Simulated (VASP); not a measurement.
# NbW (Fm-3m) in VASP: notebook

The runs below take NbW through single point, with PBEsol.

Program: VASP 6.6.1. These are calculated values, not measurements. Logs are shortened: lines on timing, memory, paths and dates and some standing lists are left out, and cuts for length are marked.

## (1) The cell of the first run

It takes space group Fm-3m (No. 225, cubic). The conventional cell has a = 5.211 Å, b = 5.211 Å, c = 5.211 Å, α = 90.00°, β = 90.00°, γ = 90.00°. Nb (site symmetry m-3m) has 6 W at 2.61 Å within 3.4 Å. W (site symmetry m-3m) has 6 Nb at 2.61 Å within 3.4 Å.

## (2) Single point, PBEsol

The input, INCAR:

```
SYSTEM = NbW
PREC = Accurate
ENCUT = 500
EDIFF = 1E-6
ISMEAR = -1
SIGMA = 0.05
LREAL = .FALSE.
LASPH = .TRUE.
NELM = 120
ALGO = Normal
ISIF = 2
LWAVE = .FALSE.
LCHARG = .TRUE.
GGA = PS
LELF = .TRUE.
LVHAR = .TRUE.
NBANDS = 20
GGA_COMPAT = .FALSE.
```

The input, KPOINTS:

```
Automatic mesh
0
G
  9 9 9
  0 0 0
```

The input, POSCAR:

```
NbW
1.0
    0.0000000000      2.6055789369      2.6055789369
    2.6055789369      0.0000000000      2.6055789369
    2.6055789369      2.6055789369      0.0000000000
Nb W
1 1
Direct
    0.0000000000      0.0000000000      0.0000000000
    0.5000000000      0.5000000000      0.5000000000
```

Potentials or basis: VASP PAW PBE potentials, release 64 (Nb_sv, W_sv).

On the command line:

```console
cat potpaw_PBE.64/Nb_sv/POTCAR potpaw_PBE.64/W_sv/POTCAR > POTCAR
mpirun -np 1 vasp_std > vasp.out
```

OUTCAR:

```text
SYSTEM = NbW
   PREC = Accurate
   ENCUT = 500
   EDIFF = 1E-6
   ISMEAR = -1
   LREAL = .FALSE.
   LASPH = .TRUE.
   NELM = 120
   ISIF = 2
   GGA = PS

 ion  position               nearest neighbor table
   1  0.000  0.000  0.000-   2 2.61   2 2.61   2 2.61   2 2.61   2 2.61   2 2.61
   2  0.500  0.500  0.500-   1 2.61   1 2.61   1 2.61   1 2.61   1 2.61   1 2.61

  LATTYP: Found a face centered cubic cell.
 ALAT       =     5.2111578738

  Lattice vectors:

 A1 = (   0.0000000000,   2.6055789369,   2.6055789369)
 A2 = (   2.6055789369,   0.0000000000,   2.6055789369)
 A3 = (   2.6055789369,   2.6055789369,   0.0000000000)

Analysis of symmetry for initial positions (statically):
=====================================================================
 Subroutine PRICEL returns:
 Original cell was already a primitive cell.

 Routine SETGRP: Setting up the symmetry group for a
 face centered cubic supercell.

 Subroutine GETGRP returns: Found 48 space group operations
 (whereof 48 operations were pure point group operations)
 out of a pool of 48 trial point group operations.

The static configuration has the point symmetry O_h .

Analysis of symmetry for dynamics (positions and initial velocities):
=====================================================================
 Subroutine PRICEL returns:
 Original cell was already a primitive cell.

 Routine SETGRP: Setting up the symmetry group for a
 face centered cubic supercell.

 Subroutine GETGRP returns: Found 48 space group operations
 (whereof 48 operations were pure point group operations)
 out of a pool of 48 trial point group operations.

The dynamic configuration has the point symmetry O_h .

 Subroutine INISYM returns: Found 48 space group operations
 (whereof 48 operations are pure point group operations),
 and found     1 'primitive' translations

----------------------------------------------------------------------------------------

                                     Primitive cell

  volume of cell :      35.3788

  direct lattice vectors                    reciprocal lattice vectors
     0.000000000  2.605578937  2.605578937    -0.191895933  0.191895933  0.191895933
     2.605578937  0.000000000  2.605578937     0.191895933 -0.191895933  0.191895933
     2.605578937  2.605578937  0.000000000     0.191895933  0.191895933 -0.191895933

  length of vectors
     3.684845070  3.684845070  3.684845070     0.332373505  0.332373505  0.332373505

  position of ions in fractional coordinates (direct lattice)
     0.000000000  0.000000000  0.000000000
     0.500000000  0.500000000  0.500000000

  ion indices of the primitive-cell ions
   primitive index   ion index
                 1           1
                 2           2

----------------------------------------------------------------------------------------

 KPOINTS: Automatic mesh

Automatic generation of k-mesh.
 Grid dimensions read from file:
 generate k-points for:    9    9    9

 Generating k-lattice:

  Cartesian coordinates                     Fractional coordinates (reciprocal lattice)
    -0.021321770  0.021321770  0.021321770     0.111111111  0.000000000  0.000000000
     0.021321770 -0.021321770  0.021321770     0.000000000  0.111111111  0.000000000
     0.021321770  0.021321770 -0.021321770     0.000000000  0.000000000  0.111111111

  Length of vectors
     0.036930389  0.036930389  0.036930389

  Shift w.r.t. Gamma in fractional coordinates (k-lattice)
     0.000000000  0.000000000  0.000000000

 Subroutine IBZKPT returns following result:
 ===========================================

 Found     35 irreducible k-points:

 Following reciprocal coordinates:
            Coordinates               Weight
  0.000000  0.000000  0.000000      1.000000
  0.111111  0.000000  0.000000      8.000000
  0.222222  0.000000  0.000000      8.000000
  0.333333  0.000000  0.000000      8.000000
  0.444444  0.000000  0.000000      8.000000
  0.111111  0.111111  0.000000      6.000000
[... 16 lines left out ...]
 -0.333333  0.333333  0.000000     12.000000
  0.444444  0.444444  0.000000      6.000000
 [... further k-points ...]
   k-points           NKPTS =     35   k-points in BZ     NKDIM =     35   number of bands    NBANDS=     20
   number of dos      NEDOS =    301   number of ions     NIONS =      2
   total plane-waves  NPLWV =  21952
   dimension x,y,z NGX =    28 NGY =   28 NGZ =   28
   dimension x,y,z NGXF=    56 NGYF=   56 NGZF=   56
   ions per type =               1   1
   NGX,Y,Z   is equivalent  to a cutoff of  12.63, 12.63, 12.63 a.u.
   NGXF,Y,Z  is equivalent  to a cutoff of  25.27, 25.27, 25.27 a.u.
 SYSTEM =  NbW
   PREC   = accura    normal or accurate (medium, high low for compatibility)
   ISTART =      0    job   : 0-new  1-cont  2-samecut
   ICHARG =      2    charge: 1-file 2-atom 10-const
   ISPIN  =      1    spin polarized calculation?
   LNONCOLLINEAR =      F non collinear calculations
   LSORBIT =      F    spin-orbit coupling
   LASPH  =      T    aspherical Exc in radial PAW
   ENCUT  =  500.0 eV  36.75 Ry    6.06 a.u.   6.72  6.72  6.72*2*pi/ulx,y,z
   NELM   =    120;   NELMIN=  2; NELMDL= -5     # of ELM steps
   EDIFF  = 0.1E-05   stopping-criterion for ELM
   LREAL  =      F    real-space projection
   EDIFFG = 0.1E-04   stopping-criterion for IOM
   NSW    =      0    number of steps for IOM
   IBRION =     -1    ionic relax: 0-MD 1-quasi-New 2-CG
   NFREE  =      0    steps in history (QN), initial steepest desc. (CG)
   ISIF   =      2    stress and relaxation
   ISYM   =      2    0-nonsym 1-usesym 2-fastsym
   POTIM  = 0.5000    time-step for ionic-motion
   TEBEG  =    0.0;   TEEND  =   0.0 temperature during run
   PSTRESS=    0.0 pullay stress
   NELECT =      27.0000    total number of electrons
   NUPDOWN=      -1.0000    fix difference up-down
   EMIN   =  10.00;   EMAX   =-10.00  energy-range for DOS
   EFERMI =   0.00;   METHOD = LEGACY
   ISMEAR =    -1;   SIGMA  =   0.05  broadening in eV -4-tet -1-fermi 0-gaus
   EFERMI_NEDOS =   21; number of points for ismear=-14 and -15
   IALGO  =     38    algorithm
   IMIX   =      4    mixing-type and parameters
     AMIX     =   0.40;   BMIX     =  1.00
     AMIX_MAG =   1.60;   BMIX_MAG =  1.00
  volume/ion in A,a.u.               =      17.69       119.37
  Fermi-wavevector in a.u.,A,eV,Ry     =   1.496058  2.827140 30.452430  2.238190
  Thomas-Fermi vector in A             =   2.608124
   LORBIT       =      0    0 simple, 1 ext, 2 COOP (PROOUT), +10 PAW based schemes
   GGA     = PS    functional components
   LHFCALC =     F    Hartree Fock is set to
   AEXX    =    0.0000 exact exchange contribution
   IVDW    =     0    specifies the selected vdW correction
   LEPSILON=     F    determine dielectric tensor
   LRPA    =     F    only Hartree local field effects (RPA)
 non-spin polarized calculation
  energy-cutoff  :      500.00
  volume of cell :       35.38
 maximum number of plane-waves:       914
   NGX = 13   NGY = 13   NGZ = 13

 number of electron      27.0000001 magnetization

 Free energy of the ion-electron system (eV)
  ---------------------------------------------------
  ext. energy  EPLUGINS =         0.00000000
  ---------------------------------------------------
  free energy    TOTEN  =       -22.25354559 eV

  energy without entropy =      -22.24652274  energy(sigma->0) =      -22.25003417

 E-fermi :  10.3732     XC(G=0): -12.8112

 val. band max:       10.2893846913   @ k =   0.3333   0.3333   0.0000
 cond. band min:      10.4123053305   @ k =  -0.4444   0.2222   0.1111
 fundamental gap:      0.1229206392
 Fermi energy:        10.3732213769

 k-point     1 :       0.0000    0.0000    0.0000
  band No.  band energies     occupation
      1     -63.1020      2.00000
      2     -43.8990      2.00000
      3     -27.4083      2.00000
      4     -27.4083      2.00000
      5     -27.4083      2.00000
      6     -19.9649      2.00000
[... 12 lines left out ...]
     19      18.9724      0.00000
     20      18.9724      0.00000

 k-point     2 :       0.1111    0.0000    0.0000
  band No.  band energies     occupation
      1     -63.1015      2.00000
      2     -43.8990      2.00000
      3     -27.4101      2.00000
      4     -27.4067      2.00000
      5     -27.4067      2.00000
      6     -19.9945      2.00000
[... 12 lines left out ...]
     19      17.8825      0.00000
     20      18.3127      0.00000

 k-point     3 :       0.2222    0.0000    0.0000
  band No.  band energies     occupation
      1     -63.1003      2.00000
      2     -43.8990      2.00000
      3     -27.4144      2.00000
      4     -27.4025      2.00000
      5     -27.4025      2.00000
      6     -20.0683      2.00000
[... 12 lines left out ...]
     19      15.9000      0.00000
     20      19.2738      0.00000

 k-point     4 :       0.3333    0.0000    0.0000
  band No.  band energies     occupation
      1     -63.0990      2.00000
      2     -43.8991      2.00000
      3     -27.4195      2.00000
      4     -27.3977      2.00000
      5     -27.3977      2.00000
      6     -20.1508      2.00000
[... 12 lines left out ...]
     19      13.9290      0.00000
     20      16.5989      0.00000

 k-point     5 :       0.4444    0.0000    0.0000
  band No.  band energies     occupation
      1     -63.0981      2.00000
      2     -43.8991      2.00000
      3     -27.4228      2.00000
      4     -27.3945      2.00000
      5     -27.3945      2.00000
      6     -20.2037      2.00000
[... 12 lines left out ...]
     19      12.5772      0.00000
     20      14.5180      0.00000

 k-point     6 :       0.1111    0.1111    0.0000
  band No.  band energies     occupation
      1     -63.1013      2.00000
      2     -43.8988      2.00000
      3     -27.4150      2.00000
      4     -27.4150      2.00000
      5     -27.3967      2.00000
      6     -20.0302      2.00000
[... 12 lines left out ...]
     19      18.4871      0.00000
     20      18.9374      0.00000

 k-point     7 :       0.2222    0.1111    0.0000
  band No.  band energies     occupation
      1     -63.1004      2.00000
      2     -43.8985      2.00000
      3     -27.4213      2.00000
      4     -27.4185      2.00000
      5     -27.3932      2.00000
      6     -20.0884      2.00000
[... 12 lines left out ...]
     19      17.7325      0.00000
     20      19.6166      0.00000
[... 277 lines left out ...]
 k-point    20 :       0.3333    0.3333    0.0000
  band No.  band energies     occupation
      1     -63.0980      2.00000
      2     -43.8927      2.00000
      3     -27.4628      2.00000
      4     -27.4519      2.00000
      5     -27.4519      2.00000
      6     -20.1032      2.00000
[... 12 lines left out ...]
     19      18.7705      0.00000
     20      19.0853      0.00000

 k-point    21 :       0.4444    0.3333    0.0000
  band No.  band energies     occupation
      1     -63.0973      2.00000
      2     -43.8908      2.00000
      3     -27.5001      2.00000
      4     -27.4557      2.00000
      5     -27.4535      2.00000
      6     -20.0619      2.00000
[... 12 lines left out ...]
     19      16.5513      0.00000
     20      17.2636      0.00000

 k-point    22 :      -0.4444    0.3333    0.0000
  band No.  band energies     occupation
      1     -63.0969      2.00000
      2     -43.8908      2.00000
      3     -27.5177      2.00000
      4     -27.4493      2.00000
      5     -27.4411      2.00000
      6     -20.0610      2.00000
[... 12 lines left out ...]
     19      14.9325      0.00000
     20      15.3269      0.00000

 k-point    23 :      -0.3333    0.3333    0.0000
  band No.  band energies     occupation
      1     -63.0971      2.00000
      2     -43.8927      2.00000
      3     -27.5078      2.00000
      4     -27.4353      2.00000
      5     -27.4203      2.00000
      6     -20.1216      2.00000
[... 12 lines left out ...]
     19      14.1132      0.00000
     20      16.1621      0.00000

 k-point    24 :       0.4444    0.4444    0.0000
  band No.  band energies     occupation
      1     -63.0969      2.00000
      2     -43.8883      2.00000
      3     -27.5355      2.00000
      4     -27.4651      2.00000
      5     -27.4651      2.00000
      6     -20.0215      2.00000
[... 12 lines left out ...]
     19      16.7852      0.00000
     20      16.7852      0.00000

 [... further k-points ...]

------------------------ aborting loop because EDIFF is reached ----------------------------------------

  FORCE on cell =-STRESS in cart. coord.  units (eV):
  Direction    XX          YY          ZZ          XY          YZ          ZX
  --------------------------------------------------------------------------------------
  -------------------------------------------------------------------------------------
  Total        2.2633016      2.2633016      2.2633016      0.0000000      0.0000000      0.0000000
  in kB      102.4968028    102.4968028    102.4968028      0.0000000      0.0000000      0.0000000
  external PRESSURE =     102.4968028 kB  Pullay stress =       0.0000000 kB

 VOLUME and BASIS-vectors are now :
 -----------------------------------------------------------------------------
  energy-cutoff  :      500.00
  volume of cell :       35.38
      direct lattice vectors                 reciprocal lattice vectors
     0.000000000  2.605578937  2.605578937    -0.191895933  0.191895933  0.191895933
     2.605578937  0.000000000  2.605578937     0.191895933 -0.191895933  0.191895933
     2.605578937  2.605578937  0.000000000     0.191895933  0.191895933 -0.191895933

 POSITION                                       TOTAL-FORCE (eV/Angst)
 -----------------------------------------------------------------------------------
      0.00000      0.00000      0.00000        -0.000000      0.000000      0.000000
      2.60558      2.60558      2.60558         0.000000     -0.000000     -0.000000
 -----------------------------------------------------------------------------------
    total drift:                                0.000000      0.000000      0.000000

  FREE ENERGIE OF THE ION-ELECTRON SYSTEM (eV)
  ---------------------------------------------------
  free  energy   TOTEN  =       -22.2535455922 eV

  energy  without entropy=      -22.2465227425  energy(sigma->0) =      -22.25003417
```

It took 37 s on 1 thread of Intel Xeon 8481C, shared host; peak memory 0.17 GiB.

Results:

| Quantity | Value |
| --- | --- |
| Free energy | -22.2535 eV |
| Pressure | 10.2 GPa |
| Band gap on the k mesh | zero (an odd number of electrons rules out a gap without spin polarisation) |

Caveat: the cell stands under pressure; the PAW data sets were made with another functional, which shifts forces and pressure a little; spin-orbit coupling is left out, which moves the levels of the heavy elements.

## (3) Single point, PBEsol

This run uses another cell than the first one, of 18.37 Å³/atom.

The input, INCAR:

```
PREC = Accurate
ENCUT = 500
EDIFF = 1E-6
ISMEAR = -1
SIGMA = 0.05
LREAL = F
LASPH = T
NELM = 120
ALGO = Normal
ISIF = 2
LWAVE = F
LCHARG = T
GGA = PS
LELF = T
LVHAR = T
NBANDS = 20
GGA_COMPAT = F
```

The input, KPOINTS:

```
regular mesh
0
Gamma
  9 9 9
```

The input, POSCAR:

```
NbW
1.0
    0.0000000000      2.6387955530      2.6387955530
    2.6387955530      0.0000000000      2.6387955530
    2.6387955530      2.6387955530      0.0000000000
Nb W
1 1
Direct
    0.0000000000      0.0000000000      0.0000000000
    0.5000000000      0.5000000000      0.5000000000
```

Potentials or basis: VASP PAW PBE potentials, release 64 (Nb_sv, W_sv).

On the command line:

```console
cat potpaw_PBE.64/Nb_sv/POTCAR potpaw_PBE.64/W_sv/POTCAR > POTCAR
mpirun -np 1 vasp_std > vasp.out
```

Wall time 30 s (1 thread of Intel Xeon 8481C, shared host); peak memory 0.17 GiB.

Results (log left out):

```yaml
Free_energy: -22.3067 eV
Pressure: 2.1 GPa
Band_gap_on_the_k_mesh: zero (an odd number of electrons rules out a gap without spin polarisation)
```

Levels at points of the mesh, in eV from the Fermi level:
```
           k point  band 11  band 12  band 13  band 14  band 15  band 16  band 17  band 18
(0.00, 0.00, 0.00)    -3.61    -3.27    -3.27    -3.27     5.30     5.30     5.30     7.44
```

Caveat: the PAW data sets were made with another functional, which shifts forces and pressure a little; spin-orbit coupling is left out, which moves the levels of the heavy elements.

The gap in the log of VASP goes by the Fermi energy; the results here count the filled bands.